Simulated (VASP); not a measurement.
These are optB88-vdW, VASP's PBE PAW potentials (set 64) (plane waves; VASP) values and carry that method's errors.

Input for VASP

### INCAR
```
! general
SYSTEM  =MoSe2 bilayer
PREC    =Normal
ENCUT   =400
LREAL   =.FALSE.
LASPH   =.TRUE.

! electronic loop
EDIFF   =1E-5
NELM    =100
NELMIN  =4
ALGO    =Normal
LMAXMIX =4

! smearing
ISMEAR  =0
SIGMA   =0.05

! functional
GGA     =BO
LUSE_VDW=.TRUE.
AGGAC   =0.0
PARAM1  =0.1833333333
PARAM2  =0.22

! ions
IBRION  =2
NSW     =50
ISIF    =4
EDIFFG  =-0.03

! output
LWAVE   =.TRUE.
LCHARG  =.FALSE.
```

File KPOINTS:
```
Automatic mesh
0
Gamma
12 12 1
0 0 0
```

### POSCAR
```
MoSe2 bilayer
1.0
  3.3331866124   0.0000000000   0.0000000000
 -1.6665933062   2.8866247199   0.0000000000
  0.0000000000   0.0000000000  26.2821459169
Mo Se
2 4
direct
  0.6666670000   0.3333330000   0.3747140000
  0.3333330000   0.6666670000   0.6252860000
  0.3333330000   0.6666670000   0.4393620000
  0.3333330000   0.6666670000   0.3100660000
  0.6666670000   0.3333330000   0.6899340000
  0.6666670000   0.3333330000   0.5606380000
```

POTCAR, in this order: Mo_sv Se (PBE.64 set). Program: vasp_std.

What VASP printed:

OUTCAR:
```
 ion  position               nearest neighbor table
   1  0.667  0.333  0.375-   4 2.57   3 2.57   4 2.57   3 2.57   4 2.57   3 2.57
   2  0.333  0.667  0.625-   5 2.57   6 2.57   5 2.57   6 2.57   5 2.57   6 2.57
   3  0.333  0.667  0.439-   1 2.57   1 2.57   1 2.57
   4  0.333  0.667  0.310-   1 2.57   1 2.57   1 2.57
   5  0.667  0.333  0.690-   2 2.57   2 2.57   2 2.57
   6  0.667  0.333  0.561-   2 2.57   2 2.57   2 2.57
  LATTYP: Found a hexagonal cell.
 ALAT       =     3.3331866124
 C/A-ratio  =     7.8849908430
 Subroutine PRICEL returns:
 Original cell was already a primitive cell.
 Subroutine GETGRP returns: Found 12 space group operations
The static configuration has the point symmetry D_3d.
The dynamic configuration has the point symmetry D_3d.
 Subroutine INISYM returns: Found 12 space group operations
 Subroutine IBZKPT returns following result:
 Found     19 irreducible k-points:

 Following reciprocal coordinates:
            Coordinates               Weight
  0.000000  0.000000  0.000000      1.000000
  0.083333 -0.000000  0.000000      6.000000
  0.166667  0.000000  0.000000      6.000000
  0.250000 -0.000000  0.000000      6.000000
  0.333333 -0.000000  0.000000      6.000000
  0.416667  0.000000  0.000000      6.000000
  0.500000 -0.000000  0.000000      3.000000
  0.083333  0.083333  0.000000      6.000000
  0.166667  0.083333  0.000000     12.000000
  0.250000  0.083333  0.000000     12.000000
  0.333333  0.083333  0.000000     12.000000
  0.416667  0.083333  0.000000     12.000000
  0.166667  0.166667  0.000000      6.000000
  0.250000  0.166667  0.000000     12.000000
  0.333333  0.166667  0.000000     12.000000
  0.416667  0.166667  0.000000      6.000000
  0.250000  0.250000  0.000000      6.000000
  0.333333  0.250000  0.000000     12.000000
  0.333333  0.333333  0.000000      2.000000
...
```

### OSZICAR
```
...
DAV:   8    -0.267713602166E+02   -0.17922E-03   -0.72105E-05  1095   0.343E-02    0.456E-03
DAV:   9    -0.267715106433E+02   -0.15043E-03   -0.62400E-05  1165   0.242E-02    0.489E-03
DAV:  10    -0.267716603921E+02   -0.14975E-03   -0.92263E-05  1086   0.273E-02    0.187E-03
DAV:  11    -0.267716806808E+02   -0.20289E-04   -0.34712E-05  1059   0.239E-02    0.130E-03
DAV:  12    -0.267716292454E+02    0.51435E-04   -0.21999E-05   911   0.220E-02    0.873E-04
DAV:  13    -0.267716676443E+02   -0.38399E-04   -0.13260E-05   971   0.151E-02    0.502E-04
DAV:  14    -0.267717086856E+02   -0.41041E-04   -0.12145E-05   972   0.974E-03    0.509E-04
DAV:  15    -0.267717783417E+02   -0.69656E-04   -0.11580E-05   901   0.132E-02    0.221E-04
DAV:  16    -0.267717988822E+02   -0.20541E-04   -0.23987E-06   887   0.819E-03    0.256E-04
DAV:  17    -0.267718289780E+02   -0.30096E-04   -0.19453E-06   880   0.744E-03    0.239E-04
DAV:  18    -0.267718476626E+02   -0.18685E-04   -0.15138E-06   886   0.709E-03    0.160E-04
DAV:  19    -0.267718548103E+02   -0.71477E-05   -0.34486E-06   889   0.997E-03
   2 F= -.26771855E+02 E0= -.26771855E+02  d E =-.123175E-01
       N       E                     dE             d eps       ncg     rms          rms(c)
DAV:   1    -0.267738251448E+02   -0.19775E-02   -0.71648E-02  1178   0.174E+00    0.222E-01
DAV:   2    -0.267728845957E+02    0.94055E-03   -0.64978E-03  1412   0.377E-01    0.120E-01
DAV:   3    -0.267727228833E+02    0.16171E-03   -0.22657E-03  1468   0.237E-01    0.954E-02
DAV:   4    -0.267725917409E+02    0.13114E-03   -0.40242E-04  1507   0.976E-02    0.453E-02
DAV:   5    -0.267725875396E+02    0.42014E-05   -0.88430E-05  1452   0.406E-02
   3 F= -.26772588E+02 E0= -.26772588E+02  d E =-.130502E-01
       N       E                     dE             d eps       ncg     rms          rms(c)
DAV:   1    -0.267726085662E+02   -0.16825E-04   -0.48647E-04  1262   0.144E-01    0.185E-02
DAV:   2    -0.267726070626E+02    0.15036E-05   -0.47648E-05  1218   0.324E-02    0.101E-02
DAV:   3    -0.267726122442E+02   -0.51816E-05   -0.14359E-05   886   0.224E-02    0.787E-03
DAV:   4    -0.267726257779E+02   -0.13534E-04   -0.44376E-06   758   0.121E-02    0.454E-03
DAV:   5    -0.267726384942E+02   -0.12716E-04   -0.17400E-06   736   0.767E-03    0.197E-03
DAV:   6    -0.267726623567E+02   -0.23862E-04   -0.18627E-06   830   0.616E-03    0.968E-04
DAV:   7    -0.267726797957E+02   -0.17439E-04   -0.11720E-06   708   0.655E-03    0.491E-04
DAV:   8    -0.267727275244E+02   -0.47729E-04   -0.30181E-06   916   0.767E-03    0.412E-04
DAV:   9    -0.267727574760E+02   -0.29952E-04   -0.11827E-06   723   0.669E-03    0.348E-04
DAV:  10    -0.267727567675E+02    0.70855E-06   -0.20898E-06   761   0.703E-03
   4 F= -.26772757E+02 E0= -.26772757E+02  d E =-.132194E-01
       N       E                     dE             d eps       ncg     rms          rms(c)
DAV:   1    -0.267762136357E+02   -0.34562E-02   -0.15588E-01  1178   0.242E+00    0.323E-01
DAV:   2    -0.267743281648E+02    0.18855E-02   -0.10965E-02  1253   0.560E-01    0.167E-01
DAV:   3    -0.267739494294E+02    0.37874E-03   -0.15525E-03  1428   0.220E-01    0.639E-02
DAV:   4    -0.267738672022E+02    0.82227E-04   -0.63001E-04  1481   0.118E-01    0.368E-02
DAV:   5    -0.267738708725E+02   -0.36702E-05   -0.10329E-04  1330   0.483E-02    0.865E-03
DAV:   6    -0.267738860804E+02   -0.15208E-04   -0.12847E-05   887   0.193E-02    0.362E-03
DAV:   7    -0.267739121726E+02   -0.26092E-04   -0.34844E-06   759   0.854E-03    0.183E-03
DAV:   8    -0.267739403576E+02   -0.28185E-04   -0.21128E-06   767   0.629E-03    0.102E-03
DAV:   9    -0.267739799627E+02   -0.39605E-04   -0.30246E-06   889   0.643E-03    0.610E-04
DAV:  10    -0.267740431601E+02   -0.63197E-04   -0.35689E-06   896   0.767E-03    0.351E-04
DAV:  11    -0.267740770892E+02   -0.33929E-04   -0.17870E-06   732   0.861E-03    0.244E-04
DAV:  12    -0.267740757054E+02    0.13837E-05   -0.18406E-06   761   0.676E-03
   5 F= -.26774076E+02 E0= -.26774076E+02  d E =-.131894E-02
       N       E                     dE             d eps       ncg     rms          rms(c)
DAV:   1    -0.267862486657E+02   -0.12172E-01   -0.78799E-01  1178   0.544E+00    0.730E-01
DAV:   2    -0.267777568144E+02    0.84919E-02   -0.56030E-02  1261   0.126E+00    0.378E-01
DAV:   3    -0.267756661613E+02    0.20907E-02   -0.82150E-03  1443   0.499E-01    0.145E-01
DAV:   4    -0.267750631910E+02    0.60297E-03   -0.32489E-03  1495   0.267E-01    0.854E-02
DAV:   5    -0.267750241240E+02    0.39067E-04   -0.54492E-04  1521   0.110E-01    0.197E-02
DAV:   6    -0.267750313880E+02   -0.72640E-05   -0.72325E-05  1296   0.388E-02
   6 F= -.26775031E+02 E0= -.26775031E+02  d E =-.227462E-02
       N       E                     dE             d eps       ncg     rms          rms(c)
DAV:   1    -0.267753955248E+02   -0.37140E-03   -0.31232E-01  1178   0.417E+00    0.248E-01
DAV:   2    -0.267751419864E+02    0.25354E-03   -0.12714E-02  1419   0.707E-01    0.122E-01
DAV:   3    -0.267749327939E+02    0.20919E-03   -0.10339E-03  1544   0.186E-01    0.529E-02
DAV:   4    -0.267749149835E+02    0.17810E-04   -0.40407E-04  1514   0.948E-02    0.286E-02
DAV:   5    -0.267749365091E+02   -0.21526E-04   -0.75406E-05  1278   0.440E-02    0.112E-02
DAV:   6    -0.267749483204E+02   -0.11811E-04   -0.88702E-06   939   0.193E-02    0.563E-03
DAV:   7    -0.267749808457E+02   -0.32525E-04   -0.56389E-06   816   0.964E-03    0.221E-03
DAV:   8    -0.267750083178E+02   -0.27472E-04   -0.21550E-06   794   0.758E-03    0.150E-03
DAV:   9    -0.267750497155E+02   -0.41398E-04   -0.28984E-06   824   0.636E-03    0.108E-03
DAV:  10    -0.267751393688E+02   -0.89653E-04   -0.68007E-06   936   0.102E-02    0.693E-04
DAV:  11    -0.267751722650E+02   -0.32896E-04   -0.22600E-06   796   0.749E-03    0.347E-04
DAV:  12    -0.267751645875E+02    0.76774E-05   -0.36926E-06   763   0.113E-02
   7 F= -.26775165E+02 E0= -.26775165E+02  d E =-.133200E-03
       N       E                     dE             d eps       ncg     rms          rms(c)
DAV:   1    -0.267754888233E+02   -0.31656E-03   -0.43969E-02  1178   0.156E+00    0.925E-02
DAV:   2    -0.267754049772E+02    0.83846E-04   -0.18128E-03  1426   0.267E-01    0.457E-02
DAV:   3    -0.267753754560E+02    0.29521E-04   -0.14874E-04  1541   0.709E-02    0.198E-02
DAV:   4    -0.267754085068E+02   -0.33051E-04   -0.63887E-05  1188   0.388E-02    0.104E-02
DAV:   5    -0.267754400952E+02   -0.31588E-04   -0.52139E-05  1080   0.290E-02    0.397E-03
DAV:   6    -0.267754206636E+02    0.19432E-04   -0.17344E-05   832   0.224E-02    0.190E-03
DAV:   7    -0.267753950980E+02    0.25566E-04   -0.13794E-05   818   0.180E-02    0.782E-04
DAV:   8    -0.267753751532E+02    0.19945E-04   -0.14633E-05   818   0.193E-02    0.387E-04
DAV:   9    -0.267753590020E+02    0.16151E-04   -0.11376E-05   803   0.162E-02    0.298E-04
DAV:  10    -0.267753470046E+02    0.11997E-04   -0.70956E-06   842   0.144E-02    0.212E-04
DAV:  11    -0.267753321004E+02    0.14904E-04   -0.75641E-06   772   0.149E-02    0.141E-04
DAV:  12    -0.267753213010E+02    0.10799E-04   -0.72366E-06   786   0.134E-02    0.124E-04
DAV:  13    -0.267753269831E+02   -0.56821E-05   -0.60284E-06   772   0.131E-02
   8 F= -.26775327E+02 E0= -.26775327E+02  d E =-.295595E-03
       N       E                     dE             d eps       ncg     rms          rms(c)
DAV:   1    -0.267753808023E+02   -0.59501E-04   -0.12139E-02  1178   0.821E-01    0.485E-02
DAV:   2    -0.267753940048E+02   -0.13202E-04   -0.51933E-04  1424   0.141E-01    0.240E-02
DAV:   3    -0.267753823947E+02    0.11610E-04   -0.39647E-05  1137   0.388E-02    0.104E-02
DAV:   4    -0.267754219342E+02   -0.39539E-04   -0.30909E-05  1041   0.285E-02    0.484E-03
DAV:   5    -0.267754217318E+02    0.20241E-06   -0.17088E-05   867   0.232E-02
   9 F= -.26775422E+02 E0= -.26775422E+02  d E =-.390344E-03
```

File OUTCAR:
```
------------------------ aborting loop because EDIFF is reached ----------------------------------------
  FORCE on cell =-STRESS in cart. coord.  units (eV):
  Direction    XX          YY          ZZ          XY          YZ          ZX
  --------------------------------------------------------------------------------------
  Total       -0.2521626     -0.2521627     -0.2789359     -0.0000000      0.0000000      0.0000000
  in kB       -1.5976459     -1.5976464     -1.7672750     -0.0000000      0.0000000      0.0000000
  external PRESSURE =      -1.6541891 kB  Pullay stress =       0.0000000 kB
  volume of cell :      252.88
      direct lattice vectors                 reciprocal lattice vectors
     3.330634207 -0.000000000 -0.000000000     0.300243118  0.173345421 -0.000000000
    -1.665317103  2.884414242  0.000000000     0.000000000  0.346690841 -0.000000000
    -0.000000000  0.000000000 26.322443852     0.000000000 -0.000000000  0.037990394
  FREE ENERGIE OF THE ION-ELECTRON SYSTEM (eV)
  ---------------------------------------------------
  free  energy   TOTEN  =       -26.7754217318 eV

  energy  without entropy=      -26.7754217318  energy(sigma->0) =      -26.77542173

 reached required accuracy - stopping structural energy minimisation
```
(Selected blocks of OUTCAR.)

**CONTCAR**
```
MoSe2 bilayer
   1.00000000000000
     3.3306342069019821   -0.0000000000000000   -0.0000000000000000
    -1.6653171034509910    2.8844142423855628    0.0000000000000000
    -0.0000000000000000    0.0000000000000000   26.3224438524454634
  Mo              Se
     2     4
Direct
     0.6666669999999968    0.3333330000000032    0.3746510771595337
     0.3333330000000032    0.6666669999999968    0.6253489228404663
     0.3333330000000032    0.6666669999999968    0.4384465335942011
     0.3333330000000032    0.6666669999999968    0.3109480133056872
     0.6666669999999968    0.3333330000000032    0.6890519866943128
     0.6666669999999968    0.3333330000000032    0.5615534664057991
```

The cell is a sheet with vacuum, built from MoSe2 (2H layered).
